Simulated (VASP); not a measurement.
These are vdW-DF2, VASP's PBE PAW potentials (set 64) (plane waves; VASP) values and carry that method's errors.

A VASP calculation is set up with these files.

**KPOINTS**
```
Automatic
0
Gamma
8 8 4
0 0 0
```

### POSCAR
```
GaN
1
    1.6420532259    -2.8441195747     0.0000000000
    1.6420532259     2.8441195747     0.0000000000
    0.0000000000     0.0000000000     5.3628623584
Ga N
2 2
Direct
  0.6666670000   0.3333330000   0.5003401188
  0.3333330000   0.6666670000   0.0003401188
  0.6666670000   0.3333330000   0.8766598812
  0.3333330000   0.6666670000   0.3766598812
```

INCAR:
```
SYSTEM = GaN
PREC = Accurate; ENCUT = 520; LREAL = .FALSE.
LASPH = .TRUE.
EDIFF = 1E-7; NELM = 100; ALGO = Normal
LMAXMIX = 4
ISMEAR = 0; SIGMA = 0.05
GGA = ML; LUSE_VDW = .TRUE.; AGGAC = 0.0
ZAB_VDW = -1.8867
IBRION = 2; NSW = 30; ISIF = 4
EDIFFG = -0.01
LWAVE = .FALSE.; LCHARG = .FALSE.
```

POTCAR, in this order: Ga_d N (PBE.64 set). Program: vasp_std.

Output of the run:

File OUTCAR:
```
 ion  position               nearest neighbor table
   1  0.667  0.333  0.500-   4 2.01   4 2.01   4 2.01   3 2.02
   2  0.333  0.667  0.000-   3 2.01   3 2.01   3 2.01   4 2.02
   3  0.667  0.333  0.877-   2 2.01   2 2.01   2 2.01   1 2.02
   4  0.333  0.667  0.377-   1 2.01   1 2.01   1 2.01   2 2.02
  LATTYP: Found a hexagonal cell.
 ALAT       =     3.2841064160
 C/A-ratio  =     1.6329745992
 Subroutine PRICEL returns:
 Original cell was already a primitive cell.
 Subroutine GETGRP returns: Found 12 space group operations
The static configuration has the point symmetry C_3v.
 The point group associated with its full space group is C_6v.
The dynamic configuration has the point symmetry C_3v.
 Subroutine INISYM returns: Found 12 space group operations
 Subroutine IBZKPT returns following result:
 Found     30 irreducible k-points:

 Following reciprocal coordinates:
            Coordinates               Weight
  0.000000  0.000000  0.000000      1.000000
  0.125000 -0.000000  0.000000      6.000000
  0.250000 -0.000000  0.000000      6.000000
  0.375000 -0.000000  0.000000      6.000000
  0.500000 -0.000000  0.000000      3.000000
  0.125000  0.125000  0.000000      6.000000
  0.250000  0.125000  0.000000     12.000000
  0.375000  0.125000  0.000000     12.000000
  0.250000  0.250000  0.000000      6.000000
  0.375000  0.250000  0.000000      6.000000
  0.000000  0.000000  0.250000      2.000000
  0.125000 -0.000000  0.250000     12.000000
  0.250000 -0.000000  0.250000     12.000000
  0.375000 -0.000000  0.250000     12.000000
  0.500000 -0.000000  0.250000      6.000000
  0.125000  0.125000  0.250000     12.000000
  0.250000  0.125000  0.250000     24.000000
  0.375000  0.125000  0.250000     24.000000
  0.250000  0.250000  0.250000     12.000000
  0.375000  0.250000  0.250000     12.000000
  0.000000  0.000000  0.500000      1.000000
  0.125000 -0.000000  0.500000      6.000000
  0.250000 -0.000000  0.500000      6.000000
  0.375000 -0.000000  0.500000      6.000000
  0.500000 -0.000000  0.500000      3.000000
  0.125000  0.125000  0.500000      6.000000
  0.250000  0.125000  0.500000     12.000000
  0.375000  0.125000  0.500000     12.000000
  0.250000  0.250000  0.500000      6.000000
  0.375000  0.250000  0.500000      6.000000
   k-points           NKPTS =     30   k-points in BZ     NKDIM =     30   number of bands    NBANDS=     22
   number of dos      NEDOS =    301   number of ions     NIONS =      4
   total plane-waves  NPLWV =  23040
   dimension x,y,z NGX =    24 NGY =   24 NGZ =   40
   dimension x,y,z NGXF=    48 NGYF=   48 NGZF=   80
   ions per type =               2   2
   PREC   = accura    normal or accurate (medium, high low for compatibility)
   ISTART =      0    job   : 0-new  1-cont  2-samecut
   ICHARG =      2    charge: 1-file 2-atom 10-const
   ISPIN  =      1    spin polarized calculation?
   LNONCOLLINEAR =      F non collinear calculations
   LSORBIT =      F    spin-orbit coupling
   INIWAV =      1    electr: 0-lowe 1-rand  2-diag
   ENCUT  =  520.0 eV  38.22 Ry    6.18 a.u.   6.11  6.11  9.97*2*pi/ulx,y,z
   NELM   =    100;   NELMIN=  2; NELMDL= -5     # of ELM steps
   EDIFF  = 0.1E-06   stopping-criterion for ELM
   LREAL  =      F    real-space projection
   NLSPLINE    = F    spline interpolate recip. space projectors
   LMAXMIX     =    4 max onsite mixed and CHGCAR
   VOSKOWN=      0    Vosko Wilk Nusair interpolation
   EDIFFG = -.1E-01   stopping-criterion for IOM
   NSW    =     30    number of steps for IOM
   NBLOCK =      1;   KBLOCK =     30    inner block; outer block
   IBRION =      2    ionic relax: 0-MD 1-quasi-New 2-CG
   NFREE  =      1    steps in history (QN), initial steepest desc. (CG)
...
```

File OSZICAR:
```
       N       E                     dE             d eps       ncg     rms          rms(c)
DAV:   1     0.301137363579E+03    0.30114E+03   -0.18686E+04  1352   0.298E+03
DAV:   2     0.195079873966E+02   -0.28163E+03   -0.27237E+03  1544   0.533E+02
DAV:   3    -0.170827686514E+02   -0.36591E+02   -0.36296E+02  1494   0.158E+02
DAV:   4    -0.186024122762E+02   -0.15196E+01   -0.15147E+01  1870   0.347E+01
DAV:   5    -0.186258164282E+02   -0.23404E-01   -0.23399E-01  1502   0.393E+00    0.127E+01
DAV:   6    -0.132484106412E+02    0.53774E+01   -0.23797E+01  2350   0.623E+01    0.327E+00
DAV:   7    -0.133796842098E+02   -0.13127E+00   -0.20822E+00  1466   0.146E+01    0.272E+00
DAV:   8    -0.133743158783E+02    0.53683E-02   -0.42917E-01  2250   0.816E+00    0.900E-01
DAV:   9    -0.133505715079E+02    0.23744E-01   -0.13749E-01  2116   0.555E+00    0.470E-01
DAV:  10    -0.133522130561E+02   -0.16415E-02   -0.88818E-03  1498   0.999E-01    0.195E-01
DAV:  11    -0.133515348752E+02    0.67818E-03   -0.37622E-03  1954   0.109E+00    0.626E-02
DAV:  12    -0.133515776949E+02   -0.42820E-04   -0.42461E-04  1440   0.154E-01    0.381E-02
DAV:  13    -0.133515787037E+02   -0.10089E-05   -0.95097E-06  2000   0.261E-02    0.390E-02
DAV:  14    -0.133515790324E+02   -0.32861E-06   -0.39901E-05  2102   0.635E-02    0.939E-03
DAV:  15    -0.133515788937E+02    0.13866E-06   -0.48371E-06  1374   0.182E-02    0.207E-02
DAV:  16    -0.133515778054E+02    0.10883E-05   -0.99589E-07  1460   0.835E-03    0.154E-02
DAV:  17    -0.133515772792E+02    0.52616E-06   -0.13663E-06  1662   0.786E-03    0.720E-03
DAV:  18    -0.133515772227E+02    0.56502E-07   -0.16167E-07   868   0.328E-03
   1 F= -.13351577E+02 E0= -.13351577E+02  d E =-.133516E+02
```

OUTCAR:
```
------------------------ aborting loop because EDIFF is reached ----------------------------------------
  FORCE on cell =-STRESS in cart. coord.  units (eV):
  Direction    XX          YY          ZZ          XY          YZ          ZX
  --------------------------------------------------------------------------------------
  Total        0.0050644      0.0050644      0.0244879      0.0000000      0.0000000      0.0000000
  in kB        0.1619872      0.1619872      0.7832513      0.0000000      0.0000000      0.0000000
  external PRESSURE =       0.3690753 kB  Pullay stress =       0.0000000 kB
  volume of cell :       50.09
      direct lattice vectors                 reciprocal lattice vectors
     1.642053226 -2.844119575  0.000000000     0.304496829 -0.175801329  0.000000000
     1.642053226  2.844119575  0.000000000     0.304496829  0.175801329  0.000000000
     0.000000000  0.000000000  5.362862358     0.000000000  0.000000000  0.186467586
  FREE ENERGIE OF THE ION-ELECTRON SYSTEM (eV)
  ---------------------------------------------------
  free  energy   TOTEN  =       -13.3515772227 eV

  energy  without entropy=      -13.3515772227  energy(sigma->0) =      -13.35157722

 reached required accuracy - stopping structural energy minimisation
```
(Selected blocks of OUTCAR.)

The compound is GaN in the wurtzite structure. It was relaxed first, which changed the volume by +10 %.
